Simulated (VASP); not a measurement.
These are PBEsol GGA, VASP's PBE PAW potentials (set 64) (plane waves; VASP 6.6.1) values and carry that method's errors.

The input files of a VASP run:

INCAR:
```
# general
SYSTEM   = InSb
PREC     = Accurate
ENCUT    = 400   # plane-wave cut-off (eV)
LREAL    = F   # projection in real space or not
LASPH    = T

# electronic loop
EDIFF    = 1E-8   # SCF stop (eV)
NELM     = 100
ALGO     = Normal
LMAXMIX  = 4

# smearing
ISMEAR   = 0   # Gaussian
SIGMA    = 0.01   # width (eV)

# functional
GGA      = PS   # PBEsol

# ions
IBRION   = 8   # DFPT with symmetry
NSW      = 1   # most ionic steps

# output
LWAVE    = F
LCHARG   = F

# other
LEPSILON = T
```

File KPOINTS:
```
Automatic mesh
0
Gamma
16 16 16
0 0 0
```

POSCAR:
```
InSb
1
    0.0000000000     3.1232395835     3.1232395835
    3.1232395835     0.0000000000     3.1232395835
    3.1232395835     3.1232395835     0.0000000000
In Sb
1 1
Direct
  0.0000000000   0.0000000000   0.0000000000
  0.2500000000   0.2500000000   0.2500000000
```

POTCAR, in this order: In_d Sb (PBE.64 set). Program: vasp_std.

Output of the run:

### OUTCAR
```
 ion  position               nearest neighbor table
   1  0.000  0.000  0.000-   2 2.70   2 2.70   2 2.70   2 2.70
   2  0.250  0.250  0.250-   1 2.70   1 2.70   1 2.70   1 2.70
  LATTYP: Found a face centered cubic cell.
 ALAT       =     6.2464791670
 Subroutine PRICEL returns:
 Original cell was already a primitive cell.
 Subroutine GETGRP returns: Found 24 space group operations
The static configuration has the point symmetry T_d .
The dynamic configuration has the point symmetry T_d .
 Subroutine INISYM returns: Found 24 space group operations
 Subroutine IBZKPT returns following result:
 Found    145 irreducible k-points:

 Following reciprocal coordinates:
            Coordinates               Weight
  0.000000  0.000000  0.000000      1.000000
  0.062500  0.000000  0.000000      8.000000
  0.125000  0.000000  0.000000      8.000000
  0.187500  0.000000  0.000000      8.000000
  0.250000  0.000000  0.000000      8.000000
  0.312500  0.000000  0.000000      8.000000
  0.375000  0.000000  0.000000      8.000000
  0.437500  0.000000  0.000000      8.000000
  0.500000  0.000000  0.000000      4.000000
...
```

OUTCAR:
```


 HEAD OF MICROSCOPIC STATIC DIELECTRIC TENSOR (INDEPENDENT PARTICLE, excluding Hartree and local field effects)
 ------------------------------------------------------
          18.705671     0.000000     0.000000
           0.000000    18.705671    -0.000000
          -0.000000    -0.000000    18.705671
 ------------------------------------------------------

 MACROSCOPIC STATIC DIELECTRIC TENSOR (including local field effects in DFT)
 ------------------------------------------------------
          18.108181     0.000000     0.000000
           0.000000    18.108181     0.000000
           0.000000    -0.000000    18.108181
 ------------------------------------------------------

 PIEZOELECTRIC TENSOR (including local field effects)  for field in x, y, z        (e  Angst)
          XX          YY          ZZ          XY          YZ          ZX
  --------------------------------------------------------------------------------
  x    -0.00000    -0.00000    -0.00000     0.00000    -2.29818     0.00000
  y     0.00000     0.00000     0.00000     0.00000     0.00000    -2.29818
  z     0.00000     0.00000    -0.00000    -2.29818     0.00000     0.00000

 PIEZOELECTRIC TENSOR (including local field effects)  for field in x, y, z        (C/m^2)
          XX          YY          ZZ          XY          YZ          ZX
  --------------------------------------------------------------------------------
  x    -0.00000    -0.00000    -0.00000     0.00000    -0.60429     0.00000
  y     0.00000     0.00000     0.00000     0.00000     0.00000    -0.60429
  z     0.00000     0.00000    -0.00000    -0.60429     0.00000     0.00000

 BORN EFFECTIVE CHARGES (including local field effects) (in |e|, cummulative output)
 ---------------------------------------------------------------------------------
 ion    1
    1     1.93905    -0.00000     0.00000
    2    -0.00000     1.93905    -0.00000
    3    -0.00000     0.00000     1.93905
 ion    2
    1    -1.93905     0.00000    -0.00000
    2     0.00000    -1.93905     0.00000
    3     0.00000    -0.00000    -1.93905

   1 f  =    6.168374 THz    38.757035 2PiTHz  205.754799 cm-1    25.510332 meV

   2 f  =    6.168374 THz    38.757035 2PiTHz  205.754799 cm-1    25.510332 meV

   3 f  =    6.168374 THz    38.757035 2PiTHz  205.754799 cm-1    25.510332 meV

   4 f/i=    0.000123 THz     0.000771 2PiTHz    0.004093 cm-1     0.000508 meV

   5 f/i=    0.000123 THz     0.000771 2PiTHz    0.004093 cm-1     0.000508 meV

   6 f/i=    0.000123 THz     0.000771 2PiTHz    0.004093 cm-1     0.000508 meV

 MACROSCOPIC STATIC DIELECTRIC TENSOR IONIC CONTRIBUTION
 ------------------------------------------------------
           1.213756    -0.000000     0.000000
          -0.000000     1.213756     0.000000
           0.000000     0.000000     1.213756
 ------------------------------------------------------

 ELASTIC MODULI CONTR FROM IONIC RELAXATION (kBar)
 Direction    XX          YY          ZZ          XY          YZ          ZX
 --------------------------------------------------------------------------------
 XX          -0.0000     -0.0000     -0.0000     -0.0000      0.0000      0.0000
 YY          -0.0000     -0.0000     -0.0000     -0.0000     -0.0000      0.0000
 ZZ          -0.0000     -0.0000     -0.0000      0.0000     -0.0000      0.0000
 XY          -0.0000     -0.0000      0.0000   -410.4941      0.0000      0.0000
 YZ           0.0000     -0.0000     -0.0000      0.0000   -410.4941      0.0000
 ZX           0.0000      0.0000      0.0000      0.0000      0.0000   -410.4941
 --------------------------------------------------------------------------------

 PIEZOELECTRIC TENSOR IONIC CONTR  for field in x, y, z        (C/m^2)
          XX          YY          ZZ          XY          YZ          ZX
  --------------------------------------------------------------------------------
  x     0.00000     0.00000     0.00000     0.00000     0.66419    -0.00000
  y    -0.00000    -0.00000    -0.00000    -0.00000    -0.00000     0.66419
  z     0.00000     0.00000    -0.00000     0.66419    -0.00000     0.00000
```
(Selected blocks of OUTCAR.)

The dielectric response may not be converged in the k-mesh; for small gaps it tends to come out too large.

The compound is InSb in the zinc blende structure. This cell is one point of a volume scan, at 0.88 of the reference volume.
